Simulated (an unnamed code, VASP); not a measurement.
# Cross-check of ZrO2 (fluorite-type ZrO2, displaced supercell) between VASP and the unnamed code, part 2 of 2

Aim: how closely do two programs agree when they are given the same cell, functional and k mesh? Of the first pair: The structure shown is the start of the unnamed-code relaxation below; VASP solves that cell, so the two are compared at the walk's first step.

VASP 6.6.1 and the unnamed code.

So far: The starting structure; the unnamed code: relaxation, PBE; VASP: single point, PBE, start cell, pair 1.

### 3. VASP: single point, PBE, start cell, pair 1 (continued)

Level of this step: PBE; plane waves and PAW (Zr_sv, O) (VASP).

Numbers of over 12 decimals in the logs are rounded to 6 here.

OUTCAR, selected parts (step 3):

```text
  FREE ENERGIE OF THE ION-ELECTRON SYSTEM (eV)
  ---------------------------------------------------
  free  energy   TOTEN  =      -892.2331487066 eV

  energy  without entropy=     -892.2331487066  energy(sigma->0) =     -892.23314871
```

The run ends at a pressure of 15.02 GPa, with forces up to 7.8 eV/Å.

### 4. Side by side

Known differences besides the potentials themselves: fixed occupations in the unnamed code, narrow Gaussian smearing in VASP; the cutoff is 420 eV in the unnamed code and 520 eV in VASP (PREC = Accurate, projectors in real space). Total energies have different zeros and are not compared.

Forces on 10 of the 96 atoms, those with the largest forces and the largest differences (eV/Å; atoms numbered as in POSCAR):

| atom | unnamed code x, y, z | VASP x, y, z |
| --- | --- | --- |
| Zr3 | 4.637, -1.758, -2.804 | 4.697, -1.786, -2.857 |
| Zr5 | -4.067, -4.567, -4.634 | -4.092, -4.641, -4.692 |
| Zr8 | 5.090, 1.754, -3.819 | 5.149, 1.783, -3.830 |
| Zr9 | -1.331, -2.905, 3.360 | -1.400, -2.966, 3.438 |
| Zr21 | 0.697, 1.915, -5.233 | 0.670, 1.955, -5.267 |
| Zr25 | 1.628, 4.007, -1.567 | 1.725, 4.111, -1.578 |
| Zr26 | -3.858, -0.704, 3.529 | -3.970, -0.719, 3.609 |
| Zr32 | -0.961, 3.323, -5.290 | -0.984, 3.364, -5.347 |
| O81 | 3.633, -4.358, -4.756 | 3.670, -4.407, -4.792 |
| O86 | 3.289, 4.784, -3.626 | 3.336, 4.834, -3.679 |

The forces differ by 27 meV/Å r.m.s., which is 1.4 % of the r.m.s. force of 1.970 eV/Å (both taken over all components).

### 5. The unnamed code: relaxation, PBE

This run makes the geometry at which the two programs are then compared. The cell compared in this pair holds 1112.56 Å³, against 1042.59 Å³ for the pair before.

The structure compared here is the end of the unnamed-code relaxation.

This is the run of step 2 again, met here at its other cell.

### 6. VASP: single point, PBE, relaxed cell, pair 2

The same cell, functional and mesh now go to VASP, with its own data sets.

Contents of INCAR:

```
SYSTEM = ZrO2
PREC = Accurate
ENCUT = 600
EDIFF = 1E-06
NELM = 120
ISMEAR = 0
SIGMA = 0.01
LREAL = Auto
ALGO = Normal
GGA = PE
NBANDS = 456
LASPH = .TRUE.
LORBIT = 11
LWAVE = .FALSE.
LCHARG = .FALSE.
ISIF = 2
GGA_COMPAT = .FALSE.
EFERMI = MIDGAP
NCORE = 2
```

Contents of POSCAR:

```
ZrO2
1.0
   10.3204000000      0.4313780000      0.0000000000
    0.4313780000     10.3203730000     -0.0000030000
    0.0000000000     -0.0000030000     10.4638460000
Zr O
32 64
Direct
    0.9994800000      0.0001900000      0.0067700000
    0.9986200000      0.2493300000      0.2458500000
    0.2486200000      0.9993300000      0.2458500000
    0.2494800000      0.2501900000      0.0067700000
    0.9986200000      0.9993300000      0.5067800000
    0.9994800000      0.2501900000      0.7458500000
    0.2494800000      0.0001900000      0.7458500000
    0.2486200000      0.2493300000      0.5067700000
    0.9994800000      0.5001900000      0.0067700000
    0.9986200000      0.7493300000      0.2458500000
    0.2486200000      0.4993300000      0.2458500000
    0.2494800000      0.7501900000      0.0067800000
    0.9986200000      0.4993200000      0.5067700000
    0.9994800000      0.7501900000      0.7458500000
    0.2494800000      0.5001900000      0.7458500000
    0.2486200000      0.7493300000      0.5067800000
    0.4994800000      0.0001900000      0.0067700000
    0.4986200000      0.2493300000      0.2458500000
    0.7486200000      0.9993300000      0.2458500000
    0.7494800000      0.2501900000      0.0067800000
    0.4986200000      0.9993300000      0.5067800000
    0.4994800000      0.2501900000      0.7458500000
    0.7494800000      0.0001900000      0.7458500000
    0.7486200000      0.2493300000      0.5067700000
    0.4994800000      0.5001900000      0.0067800000
    0.4986200000      0.7493300000      0.2458500000
    0.7486200000      0.4993300000      0.2458500000
    0.7494800000      0.7501900000      0.0067800000
    0.4986200000      0.4993300000      0.5067800000
    0.4994800000      0.7501900000      0.7458500000
[... 60 atom lines left out ...]
    0.5876300000      0.8383400000      0.9118800000
    0.8716500000      0.6223600000      0.6541500000
    0.8376300000      0.5883400000      0.9118800000
    0.6216500000      0.8723600000      0.6541600000
    0.8764400000      0.8771600000      0.5984700000
    0.5876300000      0.5883400000      0.8407400000
```

Contents of KPOINTS:

```
Automatic mesh
0
Gamma
1 1 1
0 0 0
```

The projector-augmented-wave data sets are Zr_sv and O (PBE family, release 64).

Started as:

```bash
$ mpirun -np 8 vasp_gam
```

What it wrote:

```text
[... set-up lines as in an earlier step ...]
 entering main loop
       N       E                     dE             d eps       ncg     rms          rms(c)
DAV:   1     0.123146394558E+05    0.12315E+05   -0.52329E+05   912   0.204E+03
DAV:   2     0.344122049487E+03   -0.11971E+05   -0.11483E+05  1104   0.579E+02
DAV:   3    -0.101757127441E+04   -0.13617E+04   -0.13544E+04  1064   0.201E+02
DAV:   4    -0.110652539273E+04   -0.88954E+02   -0.88855E+02  1456   0.401E+01
[...]
DAV:  14    -0.917592722756E+03    0.19622E-03   -0.11197E-03  1048   0.552E-02    0.295E-02
DAV:  15    -0.917592738788E+03   -0.16032E-04   -0.18370E-04  1336   0.206E-02    0.183E-02
DAV:  16    -0.917592738239E+03    0.54936E-06   -0.83115E-06   984   0.506E-03
   1 F= -.91759274E+03 E0= -.91759274E+03  d E =0.000000E+00
```

Hardware: 8 MPI ranks of AMD EPYC 7R43 (Zen 3), shared host.

OUTCAR, selected parts (step 6):

```text
  FREE ENERGIE OF THE ION-ELECTRON SYSTEM (eV)
  ---------------------------------------------------
  free  energy   TOTEN  =      -917.5927382388 eV

  energy  without entropy=     -917.5927382388  energy(sigma->0) =     -917.59273824
```

The run ends at a pressure of 0.12 GPa, with forces up to 0.024 eV/Å.

### 7. Comparison

What differs besides the data sets and the points named for the pairs above, as far as they apply: the cutoff is 420 eV in the unnamed code and 600 eV in VASP (PREC = Accurate, projectors in real space). Total energies have different zeros and are not compared.

Compared:

| quantity | unnamed code | VASP | difference |
| --- | --- | --- | --- |
| pressure (GPa) | 0.00 | 0.12 | -0.12 |
| gap on the k mesh (eV) | 3.995 | 3.988 | +0.008 |

The largest component of a force difference here is 22 meV/Å. A gap on the mesh is an upper bound, since the band edges may lie between its points.

### 8. Summary of results

| Quantity | Value |
| --- | --- |
| r.m.s. force difference (single point, PBE, start cell, pair 1) | 1.4 % of the r.m.s. force |
| difference in gap on the k mesh (single point, PBE, relaxed cell, pair 2) | 0.0079 eV |
| r.m.s. force difference (single point, PBE, relaxed cell, pair 2) | 9.2 meV/Å |

The r.m.s. force difference is 9.2 meV/Å (single point, PBE, relaxed cell, pair 2), within the 12 meV/Å picked in this series as the mark of a large difference. Such differences can come from data sets, numerical settings and the points named under the comparisons, not from the functional's error against experiment.

[Lines on the potential files, build, host, timing and source positions are cut from VASP's logs without a mark.]

[Logs are printed without paths, hosts, clocks, repeated set-up lines and the standing remarks that a program may print on its own settings, such as how far it seeks lower states.]

[Hosts, paths, dates, database ids (printed as entryN), source tags and the programs' standing remarks are cut or masked in the printed files.]

[VASP runs that did not converge can be left out without a line of their own.]
